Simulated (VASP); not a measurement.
These are LDA (Ceperley-Alder, Perdew-Zunger), VASP's LDA PAW potentials (set 64) (plane waves; VASP) values and carry that method's errors.

VASP ran on this input.

File POSCAR:
```
SiC
1
    1.5181429827    -2.6295005425     0.0000000000
    1.5181429827     2.6295005425    -0.0000000000
    0.0000000000     0.0000000000     4.9828858638
Si C
2 2
Direct
  0.6666670000   0.3333330000   0.4995788844
  0.3333330000   0.6666670000   0.9995788844
  0.6666670000   0.3333330000   0.8754211156
  0.3333330000   0.6666670000   0.3754211156
```

### INCAR
```
ALGO  =  Normal
EDIFF  =  1E-6
EDIFFG  =  -0.02
ENCUT  =  620
IBRION  =  2
ISIF  =  3
ISMEAR  =  0
LASPH  =  T
LCHARG  =  F
LREAL  =  F
LWAVE  =  F
NELM  =  100
NSW  =  40
PREC  =  Accurate
PSTRESS  =  50
SIGMA  =  0.05
SYSTEM  =  SiC
```

**KPOINTS**
```
Automatic mesh
0
Gamma
8 8 5
0 0 0
```

POTCAR, in this order: Si C (LDA.64 set). Program: vasp_std.

**Question.** Predict the energy per atom (σ→0), without the pressure–volume term.

**Answer.** 
The energy per atom (σ→0) comes out as -8.317 eV/atom.

File OSZICAR:
```
...
DAV:   7    -0.333089880094E+02    0.15819E+00   -0.10325E+00   928   0.691E+00    0.250E+00
DAV:   8    -0.332705272348E+02    0.38461E-01   -0.60443E-02   864   0.178E+00    0.646E-01
DAV:   9    -0.332666152931E+02    0.39119E-02   -0.71221E-03   888   0.641E-01    0.128E-01
DAV:  10    -0.332666509869E+02   -0.35694E-04   -0.41199E-04   884   0.161E-01    0.617E-02
DAV:  11    -0.332666523056E+02   -0.13187E-05   -0.13917E-05   916   0.352E-02    0.188E-02
DAV:  12    -0.332666508831E+02    0.14225E-05   -0.25152E-06   716   0.107E-02    0.470E-03
DAV:  13    -0.332666508310E+02    0.52108E-07   -0.89986E-07   532   0.609E-03
   1 F= -.32025123E+02 E0= -.32025123E+02  d E =-.320251E+02
```

The compound is SiC in the wurtzite structure, the rare 2H polytype. It was relaxed first under an external pressure of 5 GPa. With PSTRESS set, F and E0 in the last line of OSZICAR include the pressure–volume term, so they are enthalpies; the energies in the DAV lines leave it out.
